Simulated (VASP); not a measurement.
All values below come from PBE GGA, VASP's PBE PAW potentials (set 64) (plane waves; VASP).

A VASP calculation is set up with these files.

KPOINTS:
```
Automatic mesh
0
G
  1 1 1
```

### INCAR
```
SYSTEM = Tl
PREC = Normal
ENCUT = 300
EDIFF = 1E-5
NELM = 100
ALGO = Fast
LREAL = Auto
ISMEAR = -1
SIGMA = 0.1034
GGA = PE
LWAVE = .FALSE.
LCHARG = .FALSE.
IBRION = 0
NSW = 50
POTIM = 2
ISYM = 0
TEBEG = 1200
TEEND = 1200
MDALGO = 2
SMASS = -3
ISIF = 2
NELMIN = 4
RANDOM_SEED = 130321 0 0
```

POSCAR:
```
Tl
1.0
  3.4600000000  -5.9928960000   0.0000000000
  3.4600000000   5.9928960000   0.0000000000
  0.0000000000   0.0000000000  11.0400000000
Tl
16
direct
  0.1666660000   0.3333340000   0.1250000000
  0.1666660000   0.3333340000   0.6250000000
  0.1666660000   0.8333340000   0.1250000000
  0.1666660000   0.8333340000   0.6250000000
  0.6666660000   0.3333340000   0.1250000000
  0.6666660000   0.3333340000   0.6250000000
  0.6666660000   0.8333340000   0.1250000000
  0.6666660000   0.8333340000   0.6250000000
  0.3333340000   0.1666660000   0.3750000000
  0.3333340000   0.1666660000   0.8750000000
  0.3333340000   0.6666660000   0.3750000000
  0.3333340000   0.6666660000   0.8750000000
  0.8333340000   0.1666660000   0.3750000000
  0.8333340000   0.1666660000   0.8750000000
  0.8333340000   0.6666660000   0.3750000000
  0.8333340000   0.6666660000   0.8750000000
```

POTCAR, in this order: Tl_d (PBE.64 set). Program: vasp_gam.

What VASP printed:

OSZICAR:
```
...
       N       E                     dE             d eps       ncg     rms          rms(c)
DAV:   1    -0.448867227743E+02    0.42337E-01   -0.18842E-03   296   0.339E-01    0.862E-03
RMM:   2    -0.448867476734E+02   -0.24899E-04   -0.25748E-04   218   0.316E-02    0.293E-03
RMM:   3    -0.448867502866E+02   -0.26133E-05   -0.23804E-05   146   0.124E-02    0.115E-03
RMM:   4    -0.448867507150E+02   -0.42834E-06   -0.40436E-06   113   0.541E-03
     36 T=   671. E= -.43586287E+02 F= -.44886751E+02 E0= -.44746436E+02  EK= 0.13005E+01 SP= 0.00E+00 SK= 0.00E+00
       N       E                     dE             d eps       ncg     rms          rms(c)
DAV:   1    -0.448452383769E+02    0.41512E-01   -0.20111E-03   304   0.339E-01    0.395E-03
RMM:   2    -0.448452664555E+02   -0.28079E-04   -0.28487E-04   227   0.343E-02    0.326E-03
RMM:   3    -0.448452691961E+02   -0.27407E-05   -0.24077E-05   149   0.131E-02    0.253E-03
RMM:   4    -0.448452696233E+02   -0.42723E-06   -0.39798E-06   117   0.556E-03
     37 T=   649. E= -.43586239E+02 F= -.44845270E+02 E0= -.44706075E+02  EK= 0.12590E+01 SP= 0.00E+00 SK= 0.00E+00
       N       E                     dE             d eps       ncg     rms          rms(c)
DAV:   1    -0.448047580587E+02    0.40511E-01   -0.95077E-04   280   0.335E-01    0.317E-03
RMM:   2    -0.448048017340E+02   -0.43675E-04   -0.43917E-04   231   0.355E-02    0.220E-03
RMM:   3    -0.448048044962E+02   -0.27622E-05   -0.25606E-05   155   0.131E-02    0.157E-03
RMM:   4    -0.448048049483E+02   -0.45206E-06   -0.43462E-06   118   0.572E-03
     38 T=   628. E= -.43586237E+02 F= -.44804805E+02 E0= -.44666664E+02  EK= 0.12186E+01 SP= 0.00E+00 SK= 0.00E+00
       N       E                     dE             d eps       ncg     rms          rms(c)
DAV:   1    -0.447654113560E+02    0.39393E-01   -0.13304E-03   304   0.323E-01    0.502E-03
RMM:   2    -0.447654455932E+02   -0.34237E-04   -0.34832E-04   228   0.358E-02    0.233E-03
RMM:   3    -0.447654484163E+02   -0.28230E-05   -0.24880E-05   154   0.133E-02    0.151E-03
RMM:   4    -0.447654488591E+02   -0.44288E-06   -0.41869E-06   119   0.575E-03
     39 T=   608. E= -.43586242E+02 F= -.44765449E+02 E0= -.44628296E+02  EK= 0.11792E+01 SP= 0.00E+00 SK= 0.00E+00
       N       E                     dE             d eps       ncg     rms          rms(c)
DAV:   1    -0.447272681059E+02    0.38180E-01   -0.94002E-04   276   0.311E-01    0.312E-03
RMM:   2    -0.447272887306E+02   -0.20625E-04   -0.20852E-04   220   0.285E-02    0.189E-03
RMM:   3    -0.447272905986E+02   -0.18679E-05   -0.16795E-05   142   0.111E-02    0.152E-03
RMM:   4    -0.447272908901E+02   -0.29154E-06   -0.27394E-06   114   0.480E-03
     40 T=   589. E= -.43586212E+02 F= -.44727291E+02 E0= -.44591062E+02  EK= 0.11411E+01 SP= 0.00E+00 SK= 0.00E+00
       N       E                     dE             d eps       ncg     rms          rms(c)
DAV:   1    -0.446904569376E+02    0.36834E-01   -0.11893E-03   276   0.302E-01    0.344E-03
RMM:   2    -0.446904748371E+02   -0.17899E-04   -0.18242E-04   205   0.258E-02    0.185E-03
RMM:   3    -0.446904764789E+02   -0.16418E-05   -0.14368E-05   139   0.968E-03    0.133E-03
RMM:   4    -0.446904767072E+02   -0.22824E-06   -0.21578E-06   103   0.420E-03
     41 T=   570. E= -.43586233E+02 F= -.44690477E+02 E0= -.44555110E+02  EK= 0.11042E+01 SP= 0.00E+00 SK= 0.00E+00
       N       E                     dE             d eps       ncg     rms          rms(c)
DAV:   1    -0.446550462258E+02    0.35430E-01   -0.24927E-03   296   0.302E-01    0.368E-03
RMM:   2    -0.446550632918E+02   -0.17066E-04   -0.17336E-04   216   0.274E-02    0.158E-03
RMM:   3    -0.446550652173E+02   -0.19255E-05   -0.16977E-05   142   0.107E-02    0.120E-03
RMM:   4    -0.446550655007E+02   -0.28339E-06   -0.26968E-06   108   0.465E-03
     42 T=   551. E= -.43586207E+02 F= -.44655066E+02 E0= -.44520498E+02  EK= 0.10689E+01 SP= 0.00E+00 SK= 0.00E+00
       N       E                     dE             d eps       ncg     rms          rms(c)
DAV:   1    -0.446212644368E+02    0.33801E-01   -0.40505E-04   280   0.313E-01    0.304E-03
RMM:   2    -0.446212944289E+02   -0.29992E-04   -0.30276E-04   221   0.292E-02    0.201E-03
RMM:   3    -0.446212962934E+02   -0.18645E-05   -0.17417E-05   145   0.107E-02    0.142E-03
RMM:   4    -0.446212965797E+02   -0.28636E-06   -0.28080E-06   108   0.465E-03
     43 T=   534. E= -.43586180E+02 F= -.44621297E+02 E0= -.44487468E+02  EK= 0.10351E+01 SP= 0.00E+00 SK= 0.00E+00
       N       E                     dE             d eps       ncg     rms          rms(c)
DAV:   1    -0.445892031568E+02    0.32093E-01   -0.21970E-03   296   0.298E-01    0.341E-03
RMM:   2    -0.445892250424E+02   -0.21886E-04   -0.22136E-04   207   0.278E-02    0.193E-03
RMM:   3    -0.445892273507E+02   -0.23083E-05   -0.20335E-05   142   0.109E-02    0.155E-03
RMM:   4    -0.445892277008E+02   -0.35009E-06   -0.32096E-06    98   0.474E-03
     44 T=   517. E= -.43586187E+02 F= -.44589228E+02 E0= -.44456082E+02  EK= 0.10030E+01 SP= 0.00E+00 SK= 0.00E+00
       N       E                     dE             d eps       ncg     rms          rms(c)
DAV:   1    -0.445589570163E+02    0.30270E-01   -0.26720E-04   268   0.285E-01    0.337E-03
RMM:   2    -0.445589654705E+02   -0.84542E-05   -0.87263E-05   185   0.204E-02    0.142E-03
RMM:   3    -0.445589664796E+02   -0.10091E-05   -0.87906E-06   132   0.821E-03    0.862E-04
RMM:   4    -0.445589666333E+02   -0.15367E-06   -0.13934E-06    87   0.351E-03
     45 T=   502. E= -.43586188E+02 F= -.44558967E+02 E0= -.44426446E+02  EK= 0.97278E+00 SP= 0.00E+00 SK= 0.00E+00
       N       E                     dE             d eps       ncg     rms          rms(c)
DAV:   1    -0.445306703232E+02    0.28296E-01   -0.15048E-04   240   0.279E-01    0.317E-03
RMM:   2    -0.445306757129E+02   -0.53897E-05   -0.56422E-05   175   0.166E-02    0.155E-03
RMM:   3    -0.445306763085E+02   -0.59558E-06   -0.51201E-06   125   0.629E-03    0.851E-04
RMM:   4    -0.445306763839E+02   -0.75441E-07   -0.72058E-07    71   0.282E-03
     46 T=   487. E= -.43586170E+02 F= -.44530676E+02 E0= -.44398728E+02  EK= 0.94451E+00 SP= 0.00E+00 SK= 0.00E+00
       N       E                     dE             d eps       ncg     rms          rms(c)
DAV:   1    -0.445044333736E+02    0.26243E-01   -0.20703E-04   256   0.274E-01    0.277E-03
RMM:   2    -0.445044427286E+02   -0.93549E-05   -0.95589E-05   197   0.189E-02    0.133E-03
RMM:   3    -0.445044435331E+02   -0.80457E-06   -0.71403E-06   131   0.713E-03    0.824E-04
RMM:   4    -0.445044436488E+02   -0.11565E-06   -0.11025E-06    81   0.313E-03
     47 T=   474. E= -.43586146E+02 F= -.44504444E+02 E0= -.44373014E+02  EK= 0.91830E+00 SP= 0.00E+00 SK= 0.00E+00
       N       E                     dE             d eps       ncg     rms          rms(c)
DAV:   1    -0.444803812636E+02    0.24062E-01   -0.27763E-04   252   0.269E-01    0.211E-03
RMM:   2    -0.444803900890E+02   -0.88253E-05   -0.89605E-05   189   0.188E-02    0.190E-03
RMM:   3    -0.444803909631E+02   -0.87411E-06   -0.77440E-06   129   0.728E-03    0.141E-03
RMM:   4    -0.444803910880E+02   -0.12487E-06   -0.11706E-06    71   0.314E-03
     48 T=   461. E= -.43586175E+02 F= -.44480391E+02 E0= -.44349430E+02  EK= 0.89422E+00 SP= 0.00E+00 SK= 0.00E+00
       N       E                     dE             d eps       ncg     rms          rms(c)
DAV:   1    -0.444585022173E+02    0.21889E-01   -0.28422E-04   248   0.264E-01    0.131E-03
RMM:   2    -0.444585103840E+02   -0.81666E-05   -0.82099E-05   181   0.181E-02    0.186E-03
RMM:   3    -0.444585112029E+02   -0.81894E-06   -0.72993E-06   131   0.710E-03    0.158E-03
RMM:   4    -0.444585113120E+02   -0.10915E-06   -0.10666E-06    71   0.305E-03
     49 T=   450. E= -.43586181E+02 F= -.44458511E+02 E0= -.44327970E+02  EK= 0.87233E+00 SP= 0.00E+00 SK= 0.00E+00
       N       E                     dE             d eps       ncg     rms          rms(c)
DAV:   1    -0.444388410752E+02    0.19670E-01   -0.28654E-04   256   0.264E-01    0.260E-03
RMM:   2    -0.444388488580E+02   -0.77828E-05   -0.79243E-05   179   0.181E-02    0.148E-03
RMM:   3    -0.444388496590E+02   -0.80102E-06   -0.68901E-06   127   0.696E-03    0.864E-04
RMM:   4    -0.444388497687E+02   -0.10974E-06   -0.10587E-06    69   0.303E-03
     50 T=   440. E= -.43586164E+02 F= -.44438850E+02 E0= -.44308682E+02  EK= 0.85269E+00 SP= 0.00E+00 SK= 0.00E+00
```

**OUTCAR**
```
------------------------ aborting loop because EDIFF is reached ----------------------------------------
  FORCE on cell =-STRESS in cart. coord.  units (eV):
  Direction    XX          YY          ZZ          XY          YZ          ZX
  --------------------------------------------------------------------------------------
  Total       13.9986115     14.2454828    -14.6297444      1.3076471      0.0300070     -0.4780121
  in kB       48.9873147     49.8512263    -51.1959270      4.5760339      0.1050077     -1.6727750
  external PRESSURE =      15.8808713 kB  Pullay stress =       0.0000000 kB
  kinetic pressure (ideal gas correction) =      2.01 kB
  total pressure  =     17.89 kB
  Total+kin.    52.555      50.720     -49.597       4.827       0.006      -1.050
  volume of cell :      457.84
      direct lattice vectors                 reciprocal lattice vectors
     3.460000000 -5.992896000  0.000000000     0.144508671 -0.083432117  0.000000000
     3.460000000  5.992896000  0.000000000     0.144508671  0.083432117  0.000000000
     0.000000000  0.000000000 11.040000000     0.000000000  0.000000000  0.090579710
 POSITION                                       TOTAL-FORCE (eV/Angst)
 -----------------------------------------------------------------------------------
      1.63113      0.99476      1.25796         0.184603     -0.619679     -0.078704
      1.67059      1.33805      6.98739         0.162129     -1.100083      0.031309
      3.15526      3.82984      1.40035         0.680346      0.071514     -0.309004
      3.38602      4.06534      7.09699         0.373944      0.245856     -1.478197
      3.56378     -2.00588      1.34004        -0.529114      0.073665      0.129427
      3.05762     -2.18665      6.97454         0.541740      0.977914     -0.577896
      5.25948      0.90727      1.41735        -0.176918      0.249661     -0.255587
      5.15308      1.11453      7.10261        -0.326187     -0.448200     -0.875010
      1.56390     -1.01842      3.85164         0.140075      0.433354      0.463112
      1.91507     -1.32908      9.74212        -0.315905      1.420348      0.309910
      3.82847      1.95490      4.17710        -0.227809      0.029860      0.047830
      3.45288      2.10489      9.60163        -0.220869     -0.619313      0.710564
      3.87934     -3.84918      4.16004        -0.584284     -0.357743     -0.184031
      3.47573     -3.93877      9.73358         0.384001     -0.785280      0.074368
      5.09570     -1.02023      4.24003         0.268049      0.235317      0.475238
      5.27197     -0.96137      9.23662        -0.383075      0.212734      1.536602
 -----------------------------------------------------------------------------------
    total drift:                               -0.029273      0.019926      0.019932
  FREE ENERGIE OF THE ION-ELECTRON SYSTEM (eV)
  ---------------------------------------------------
  free  energy   TOTEN  =       -44.4388497687 eV

  energy  without entropy=      -44.1785150982  energy(sigma->0) =      -44.30868243
  ENERGY OF THE ELECTRON-ION-THERMOSTAT SYSTEM (eV)
  ---------------------------------------------------
% ion-electron   TOTEN  =       -44.438850  see above
  kinetic energy EKIN   =         0.852685
  kin. lattice  EKIN_LAT=         0.000000  (temperature  439.78 K)
  nose potential ES     =         0.000000
  nose kinetic   EPS    =         0.000000
  ---------------------------------------------------
  total energy   ETOTAL =       -43.586164 eV
```
(Selected blocks of OUTCAR.)

CONTCAR:
```
Tl
   1.00000000000000
     3.4600000000000000   -5.9928960000000000    0.0000000000000000
     3.4600000000000000    5.9928960000000000    0.0000000000000000
     0.0000000000000000    0.0000000000000000   11.0399999999999991
  Tl
    16
Direct
     0.1527167540662002    0.3187068008571905    0.1139459968348557
     0.1297773664826887    0.3530507566922038    0.6329153764567474
     0.1364300961556937    0.7754935543404620    0.1268432398031372
     0.1501290454001170    0.8284886935807942    0.6428434681054243
     0.6823515035640015    0.3476413058048423    0.1213805811848958
     0.6242895007285942    0.2594161068588590    0.6317522164435279
     0.6843451087328111    0.8357352818326915    0.1283833471411041
     0.6516772449758385    0.8376531164749610    0.6433522389865350
     0.3109669584523330    0.1410282801216130    0.3488803824515474
     0.3876326063669022    0.1658563784150154    0.8824384631132911
     0.3901452394024693    0.7163480310627702    0.3783604859495403
     0.3233558609176033    0.6745869946940235    0.8697126947329666
     0.8817429831637601    0.2394528216224078    0.3768155789560623
     0.8308932237443876    0.1736540203031901    0.8816647266364630
     0.8214921083382397    0.6512524137473168    0.3840607308154783
     0.8420543995083600    0.6816354435916595    0.8366504723884235
```

At this cut-off the stress carries a Pulay error, which pulls relaxed volumes low. Γ alone is far too coarse a mesh for a 16-atom cell of a metal: the large stresses of opposite sign along the layers and across them come mostly from it, and energies and forces are rough too. With SMASS = -3 the run keeps the total energy, not the temperature, so 1200 K is only the start, and the atoms cool as they leave their ideal sites.

The cell is a supercell, built from Tl (hcp). Its lattice is the typed one, not relaxed at this level.
